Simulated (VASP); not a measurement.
# MnSe with optB86b-vdW + U: from relaxation to properties, part 4 of 10

What structure does MnSe take at this level, and what are its properties? The start is a cell from a database of measured crystal structures.

VASP 6.6.1, plane waves and PAW; the level of theory is named at each step.

So far, gap on the k-mesh (eV): step 2 (magnetic start: ferromagnetic) 0.664; step 3 (magnetic start: antiferromagnetic, q = (0, 0, 1/2)) 1.79; step 4 (magnetic start: antiferromagnetic, q = (1/2, 1/2, 0)) 0.946.

The database entry behind the starting cell differs from later determinations by our own check (about 0.4 % short), so it need not match the best structure at ambient conditions.

## 6. Full relaxation (optB86b-vdW + U)

This step: optB86b-vdW, DFT+U (Mn d 5 eV), spin-polarised from an antiferromagnetic start; plane waves and PAW (Mn_pv, Se) (VASP 6.6.1).

The start need not lie at this functional's minimum. ISIF = 3 frees volume, shape and positions, and EDIFFG sets the threshold on forces and stress at which the search stops.

Contents of INCAR:

```
SYSTEM = MnSe
PREC = Accurate
ENCUT = 400
EDIFF = 1E-06
NELM = 100
ISMEAR = 0
SIGMA = 0.05
LREAL = .FALSE.
ALGO = Normal
GGA = MK
AGGAC = 0
LUSE_VDW = .TRUE.
PARAM1 = 0.1234
PARAM2 = 1
LASPH = .TRUE.
NBANDS = 27
ISPIN = 2
MAGMOM = 4.55 -4.55 0 0
LDAU = .TRUE.
LDAUTYPE = 2
LDAUL = 2 -1
LDAUU = 5 0
LDAUJ = 0 0
LDAUPRINT = 1
LMAXMIX = 4
LORBIT = 11
LWAVE = .FALSE.
LCHARG = .FALSE.
KPAR = 4
IBRION = 2
NSW = 60
ISIF = 3
EDIFFG = -0.01
```

Contents of POSCAR:

```
MnSe
1.0
    0.0000000000      2.7200000000      2.7200000000
    2.7200000000      0.0000000000      2.7200000000
    5.4400000000      5.4400000000      0.0000000000
Mn Se
2 2
Direct
    0.0000000000      0.0000000000      0.0000000000
    0.0000000000      0.0000000000      0.5000000000
    0.5000000000      0.5000000000      0.2500000000
    0.5000000000      0.5000000000      0.7500000000
```

Contents of KPOINTS:

```
Automatic mesh
0
Gamma
6 6 6
0 0 0
```

The projector-augmented-wave data sets are Mn_pv and Se (PBE family, release 64).

On the command line:

```
> mpirun -np 4 vasp_std
```

Output:

```text
[... set-up lines as in an earlier step ...]
 entering main loop
       N       E                     dE             d eps       ncg     rms          rms(c)
DAV:   1     0.331527895712E+03    0.33153E+03   -0.18494E+04  3944   0.122E+03
DAV:   2     0.114151006339E+02   -0.32011E+03   -0.30985E+03  3535   0.361E+02
DAV:   3    -0.116787639520E+02   -0.23094E+02   -0.22707E+02  4023   0.999E+01
DAV:   4    -0.122502780921E+02   -0.57151E+00   -0.57032E+00  3999   0.155E+01
DAV:   5    -0.122572040191E+02   -0.69259E-02   -0.69251E-02  4000   0.204E+00    0.123E+01
DAV:   6    -0.129303843322E+02   -0.67318E+00   -0.14208E+01  3474   0.429E+01    0.135E+01
DAV:   7    -0.140010825372E+02   -0.10707E+01   -0.30714E+00  3761   0.114E+01    0.761E+00
DAV:   8    -0.139616250704E+02    0.39457E-01   -0.26647E-01  3797   0.425E+00    0.454E+00
DAV:   9    -0.140337042534E+02   -0.72079E-01   -0.50611E-02  3702   0.246E+00    0.503E-01
DAV:  10    -0.140382992612E+02   -0.45950E-02   -0.11240E-02  4103   0.131E+00    0.212E-01
DAV:  11    -0.140387125898E+02   -0.41333E-03   -0.13383E-03  4070   0.281E-01    0.110E-01
DAV:  12    -0.140388327552E+02   -0.12017E-03   -0.15913E-04  4143   0.949E-02    0.562E-02
DAV:  13    -0.140388677047E+02   -0.34950E-04   -0.43987E-05  3661   0.477E-02    0.222E-02
DAV:  14    -0.140388712633E+02   -0.35586E-05   -0.47115E-06  3417   0.185E-02    0.762E-03
DAV:  15    -0.140388725491E+02   -0.12858E-05   -0.45883E-06  3897   0.123E-02    0.222E-03
DAV:  16    -0.140388738256E+02   -0.12766E-05   -0.35461E-07  1953   0.467E-03    0.198E-03
DAV:  17    -0.140388738493E+02   -0.23615E-07   -0.86437E-08  1905   0.175E-03
   1 F= -.14038874E+02 E0= -.14038874E+02  d E =-.140389E+02  mag=     0.0000
 curvature:   0.00 expect dE= 0.000E+00 dE for cont linesearch  0.000E+00
 trial: gam= 0.00000 g(F)=  0.200E-59 g(S)=  0.376E-01 ort = 0.000E+00 (trialstep = 0.100E+01)
 search vector abs. value=  0.376E-01
 bond charge predicted
       N       E                     dE             d eps       ncg     rms          rms(c)
DAV:   1    -0.146403903624E+02   -0.60152E+00   -0.12073E+01  3948   0.421E+01    0.795E+00
DAV:   2    -0.140604465623E+02    0.57994E+00   -0.19352E+00  3999   0.163E+01    0.706E+00
DAV:   3    -0.140727456826E+02   -0.12299E-01   -0.85942E-02  3868   0.230E+00    0.182E+00
DAV:   4    -0.140565117454E+02    0.16234E-01   -0.27704E-02  3656   0.857E-01    0.105E+00
DAV:   5    -0.140512605249E+02    0.52512E-02   -0.11257E-02  3848   0.471E-01    0.355E-01
DAV:   6    -0.140512795853E+02   -0.19060E-04   -0.11087E-03  3933   0.329E-01    0.193E-01
DAV:   7    -0.140513291926E+02   -0.49607E-04   -0.45176E-04  3666   0.168E-01    0.353E-02
DAV:   8    -0.140513276687E+02    0.15239E-05   -0.98409E-06  3716   0.212E-02    0.147E-02
DAV:   9    -0.140513308939E+02   -0.32252E-05   -0.52064E-06  3680   0.119E-02    0.102E-02
DAV:  10    -0.140513306510E+02    0.24294E-06   -0.78330E-07  1995   0.639E-03
   2 F= -.14051331E+02 E0= -.14051331E+02  d E =-.124568E-01  mag=     0.0000
 trial-energy change:   -0.012457  1 .order   -0.012951   -0.037574    0.011671
 step:   0.7518(harm=  0.7630)  dis= 0.00000  next Energy=   -14.052787 (dE=-0.139E-01)
 bond charge predicted
       N       E                     dE             d eps       ncg     rms          rms(c)
DAV:   1    -0.140888069482E+02   -0.37476E-01   -0.72356E-01  4033   0.999E+00    0.189E+00
DAV:   2    -0.140531436158E+02    0.35663E-01   -0.10647E-01  4036   0.438E+00    0.157E+00
DAV:   3    -0.140540322363E+02   -0.88862E-03   -0.69144E-03  3778   0.656E-01    0.422E-01
DAV:   4    -0.140530769235E+02    0.95531E-03   -0.14652E-03  3652   0.198E-01    0.241E-01
DAV:   5    -0.140527861650E+02    0.29076E-03   -0.62481E-04  3848   0.112E-01    0.846E-02
DAV:   6    -0.140527725750E+02    0.13590E-04   -0.60409E-05  3946   0.753E-02    0.452E-02
DAV:   7    -0.140527792661E+02   -0.66911E-05   -0.31156E-05  3708   0.461E-02    0.128E-02
DAV:   8    -0.140527791687E+02    0.97444E-07   -0.63014E-07  1935   0.663E-03
   3 F= -.14052779E+02 E0= -.14052779E+02  d E =-.139053E-01  mag=     0.0000
 curvature:  -0.38 expect dE=-0.309E-04 dE for cont linesearch -0.120E-05
 trial: gam= 0.01134 g(F)=  0.297E-58 g(S)=  0.813E-04 ort =-0.345E-03 (trialstep = 0.950E+00)
 search vector abs. value=  0.783E-04
 reached required accuracy - stopping structural energy minimisation
```

It took 3.4 min on 4 MPI ranks of AMD EPYC 7R43, shared host; peak memory 2 GiB; 13 min of CPU time.

Parts of OUTCAR (step 6):

```text
   k-points           NKPTS =     32   k-points in BZ     NKDIM =     32   number of bands    NBANDS=     27

   NELECT =      38.0000    total number of electrons

atom =   1  type =  1  l = 2

 onsite density matrix

spin component  1

  0.9370 -0.0000 -0.0006 -0.0000 -0.0000
 -0.0000  0.9370 -0.0003  0.0000  0.0005
 -0.0006 -0.0003  0.9539 -0.0003  0.0000
 -0.0000  0.0000 -0.0003  0.9370 -0.0005
 -0.0000  0.0005  0.0000 -0.0005  0.9539

spin component  2

  0.0129 -0.0000  0.0006 -0.0000 -0.0000
 -0.0000  0.0129  0.0003  0.0000 -0.0005
  0.0006  0.0003  0.0778  0.0003 -0.0000
 -0.0000  0.0000  0.0003  0.0129  0.0005
 -0.0000 -0.0005 -0.0000  0.0005  0.0778

 occupancies and eigenvectors

  o =  0.0129  v =  0.0000  0.0000  0.0000  0.0000  0.0000 -0.7448 -0.6620  0.0109 -0.0828 -0.0049      0.0000  0.0000  0.0000  0.0000  0.0000  0.0000  0.0000  0.0000  0.0000  0.0000
  o =  0.0129  v =  0.0000  0.0000  0.0000  0.0000  0.0000 -0.3344  0.4778  0.0049 -0.8122  0.0109      0.0000  0.0000  0.0000  0.0000  0.0000  0.0000  0.0000  0.0000  0.0000  0.0000
  o =  0.0129  v =  0.0000  0.0000  0.0000  0.0000  0.0000 -0.5774  0.5774 -0.0000  0.5774 -0.0000      0.0000  0.0000  0.0000  0.0000  0.0000  0.0000  0.0000  0.0000  0.0000  0.0000
  o =  0.0778  v =  0.0000  0.0000  0.0000  0.0000  0.0000  0.0084 -0.0001  0.8595  0.0085  0.5110      0.0000  0.0000  0.0000  0.0000  0.0000  0.0000  0.0000  0.0000  0.0000  0.0000
  o =  0.0778  v =  0.0000  0.0000  0.0000  0.0000  0.0000 -0.0050 -0.0097 -0.5110  0.0048  0.8595      0.0000  0.0000  0.0000  0.0000  0.0000  0.0000  0.0000  0.0000  0.0000  0.0000
  o =  0.9369  v = -0.3740  0.4409 -0.0191 -0.8149 -0.0369  0.0000  0.0000  0.0000  0.0000  0.0000      0.0000  0.0000  0.0000  0.0000  0.0000  0.0000  0.0000  0.0000  0.0000  0.0000
  o =  0.9369  v =  0.7250  0.6864  0.0369  0.0386 -0.0191  0.0000  0.0000  0.0000  0.0000  0.0000      0.0000  0.0000  0.0000  0.0000  0.0000  0.0000  0.0000  0.0000  0.0000  0.0000
  o =  0.9371  v =  0.5774 -0.5774  0.0000 -0.5774  0.0000  0.0000  0.0000  0.0000  0.0000  0.0000      0.0000  0.0000  0.0000  0.0000  0.0000  0.0000  0.0000  0.0000  0.0000  0.0000
  o =  0.9539  v =  0.0000  0.0294 -0.0000 -0.0294  0.9991  0.0000  0.0000  0.0000  0.0000  0.0000      0.0000  0.0000  0.0000  0.0000  0.0000  0.0000  0.0000  0.0000  0.0000  0.0000
  o =  0.9539  v = -0.0339 -0.0170  0.9991 -0.0170  0.0000  0.0000  0.0000  0.0000  0.0000  0.0000      0.0000  0.0000  0.0000  0.0000  0.0000  0.0000  0.0000  0.0000  0.0000  0.0000

atom =   2  type =  1  l = 2

 onsite density matrix

spin component  1

  0.0129 -0.0000  0.0006 -0.0000  0.0000
 -0.0000  0.0129  0.0003  0.0000 -0.0005
  0.0006  0.0003  0.0778  0.0003 -0.0000
 -0.0000  0.0000  0.0003  0.0129  0.0005
  0.0000 -0.0005 -0.0000  0.0005  0.0778

spin component  2

  0.9370 -0.0000 -0.0006 -0.0000  0.0000
 -0.0000  0.9370 -0.0003  0.0000  0.0005
 -0.0006 -0.0003  0.9539 -0.0003  0.0000
 -0.0000  0.0000 -0.0003  0.9370 -0.0005
  0.0000  0.0005  0.0000 -0.0005  0.9539

 occupancies and eigenvectors

  o =  0.0129  v = -0.7856 -0.5852  0.0115 -0.2004 -0.0032  0.0000  0.0000  0.0000  0.0000  0.0000      0.0000  0.0000  0.0000  0.0000  0.0000  0.0000  0.0000  0.0000  0.0000  0.0000
  o =  0.0129  v = -0.2222  0.5693  0.0032 -0.7915  0.0115  0.0000  0.0000  0.0000  0.0000  0.0000      0.0000  0.0000  0.0000  0.0000  0.0000  0.0000  0.0000  0.0000  0.0000  0.0000
  o =  0.0129  v = -0.5774  0.5774 -0.0000  0.5774 -0.0000  0.0000  0.0000  0.0000  0.0000  0.0000      0.0000  0.0000  0.0000  0.0000  0.0000  0.0000  0.0000  0.0000  0.0000  0.0000
  o =  0.0778  v = -0.0003  0.0083 -0.0308 -0.0086 -0.9995  0.0000  0.0000  0.0000  0.0000  0.0000      0.0000  0.0000  0.0000  0.0000  0.0000  0.0000  0.0000  0.0000  0.0000  0.0000
  o =  0.0778  v =  0.0097  0.0051  0.9995  0.0046 -0.0308  0.0000  0.0000  0.0000  0.0000  0.0000      0.0000  0.0000  0.0000  0.0000  0.0000  0.0000  0.0000  0.0000  0.0000  0.0000
  o =  0.9369  v =  0.0000  0.0000  0.0000  0.0000  0.0000 -0.3240  0.4863 -0.0165 -0.8104 -0.0382      0.0000  0.0000  0.0000  0.0000  0.0000  0.0000  0.0000  0.0000  0.0000  0.0000
  o =  0.9369  v =  0.0000  0.0000  0.0000  0.0000  0.0000  0.7487  0.6550  0.0382  0.0937 -0.0165      0.0000  0.0000  0.0000  0.0000  0.0000  0.0000  0.0000  0.0000  0.0000  0.0000
  o =  0.9371  v =  0.0000  0.0000  0.0000  0.0000  0.0000  0.5774 -0.5774 -0.0000 -0.5774  0.0000      0.0000  0.0000  0.0000  0.0000  0.0000  0.0000  0.0000  0.0000  0.0000  0.0000
  o =  0.9539  v =  0.0000  0.0000  0.0000  0.0000  0.0000 -0.0339 -0.0170  0.9991 -0.0170 -0.0000      0.0000  0.0000  0.0000  0.0000  0.0000  0.0000  0.0000  0.0000  0.0000  0.0000
  o =  0.9539  v =  0.0000  0.0000  0.0000  0.0000  0.0000  0.0000  0.0294  0.0000 -0.0294  0.9991      0.0000  0.0000  0.0000  0.0000  0.0000  0.0000  0.0000  0.0000  0.0000  0.0000

 E-fermi :   4.8289

 spin component 1
 k-point     1 :       0.0000    0.0000    0.0000
  band No.  band energies     occupation
    ...
     15       3.8186      1.00000
     16       3.8186      1.00000
     17       4.1605      1.00000
     18       4.1605      1.00000
     19       4.1743      1.00000
     20       6.7533      0.00000
     21       7.8504      0.00000
     22       7.8504      0.00000
     23       7.8745      0.00000
     24       8.1619      0.00000
    ...

 k-point     2 :       0.1667    0.0000    0.0000
  band No.  band energies     occupation
    ...
     15       2.4573      1.00000
     16       2.8028      1.00000
     17       3.3107      1.00000
     18       4.2835      1.00000
     19       4.2921      1.00000
     20       7.5202      0.00000
     21       7.6683      0.00000
     22       8.1112      0.00000
     23       8.2787      0.00000
     24       8.2787      0.00000
    ...

Total vdW correction in eV:      6.8855005

  Total       -0.0125194     -0.0125194     -0.0125194     -0.0323180      0.0323180      0.0323180
  in kB       -0.2424232     -0.2424232     -0.2424232     -0.6257984      0.6257984      0.6257984
  external PRESSURE =      -0.2424232 kB  Pullay stress =       0.0000000 kB

 POSITION                                       TOTAL-FORCE (eV/Angst)
 -----------------------------------------------------------------------------------
      0.00000      0.00000      0.00000         0.000000      0.000000     -0.000000
      2.74385      2.74385      0.00244         0.000000     -0.000000      0.000000
      2.74507      2.74507      2.74751        -0.000000     -0.000000     -0.000000
      5.48892      5.48892      2.74996         0.000000      0.000000      0.000000
 -----------------------------------------------------------------------------------
    total drift:                               -0.000000      0.000000      0.000000

  FREE ENERGIE OF THE ION-ELECTRON SYSTEM (eV)
  ---------------------------------------------------
  free  energy   TOTEN  =       -14.0527791687 eV

  energy  without entropy=      -14.0527791686  energy(sigma->0) =      -14.05277917

Total vdW correction in eV:      6.8855113

 reached required accuracy - stopping structural energy minimisation

 magnetization (x)
# of ion       s       p       d       tot
------------------------------------------
    1        0.027   0.021   4.514   4.562
    2       -0.027  -0.021  -4.514  -4.562
    3        0.000   0.000   0.000   0.000
    4        0.000   0.000   0.000   0.000
--------------------------------------------------
tot          0.000   0.000   0.000   0.000

[... 5 parts as in an earlier step ...]

[... 11 further parts left out ...]
```

The magnetic order is the lowest of the few collinear ones that converged above; longer or canted patterns were not tried. With U or an open f shell each start may have settled in an orbital state of its own, so the order itself isn't shown. The cell is doubled for it, so bands and modes from the zone boundary of the chemical cell fold onto Γ and the labels are those of the larger cell. The run keeps the 12 symmetry operations of its start, so it cannot find a distortion of lower symmetry.

The steps of the relaxation:

```csv
step,energy less that of the first step (eV),largest force (eV/Å),pressure (GPa),volume (Å³)
1,0.0000,0.0000,2.02,80.49
2,-0.0125,0.0000,-0.61,83.49
3,-0.0139,0.0000,-0.02,82.74
```

```csv
cell as run,before,after,change
a (Å),3.847,3.884,+1.0 %
b (Å),3.847,3.884,+1.0 %
c (Å),7.693,7.761,+0.9 %
α (°),60.00,59.97,-0.0 %
β (°),60.00,59.97,-0.0 %
volume (Å³/atom),20.12,20.69,+2.8 %
```

The relaxed structure:

```cif
data_structure
_symmetry_space_group_name_H-M 'P 1'
_symmetry_Int_Tables_number 1
_cell_length_a 3.8838
_cell_length_b 3.8838
_cell_length_c 7.7608
_cell_angle_alpha 59.971
_cell_angle_beta 59.971
_cell_angle_gamma 60.000
_cell_volume 82.74
loop_
_atom_site_label
_atom_site_type_symbol
_atom_site_fract_x
_atom_site_fract_y
_atom_site_fract_z
_atom_site_occupancy
Mn1 Mn 0.00000 0.00000 0.00000 1
Mn2 Mn 0.00000 0.00000 0.50000 1
Se3 Se 0.50000 0.50000 0.25000 1
Se4 Se 0.50000 0.50000 0.75000 1
```

Numbers from this step:

```
irreducible k-points            : 32
symmetry operations             : 12
free energy (TOTEN)             : -14.05 eV
Fermi energy                    : 4.829 eV
pressure                        : -0.02424 GPa
valence top at k                : 0, 0, 0.5
conduction bottom at k          : 0.5, 0, 0
least direct gap at k           : 0.5, 0, 0
SCF cycles over all ionic steps : 35
gap on the k-mesh               : 1.527 eV
least direct gap on the k-mesh  : 2.142 eV
```

Spin moment in the PAW sphere by atom:

```csv
atom,spin moment in the PAW sphere (μB)
Mn1,4.56
Mn2,-4.56
Se3,0.00
Se4,0.00
```

It ends with forces that vanish by symmetry and a pressure of -0.02 GPa.

(Continued in part 5 of 10.)

[Lines on the potential files, build, host, timing and source positions are cut from VASP's logs without a mark.]

[Logs are printed without paths, hosts, clocks, repeated set-up lines and the standing remarks that a program may print on its own settings, such as how far it seeks lower states.]

[Hosts, paths, dates, database ids (printed as entryN), source tags and the programs' standing remarks are cut or masked in the printed files.]

[A measured line is paired with the nearest computed mode of its activity, which favours agreement.]

[In band tables of VASP the shares of atoms and orbitals are scaled to a sum of 1 inside the atoms' spheres.]
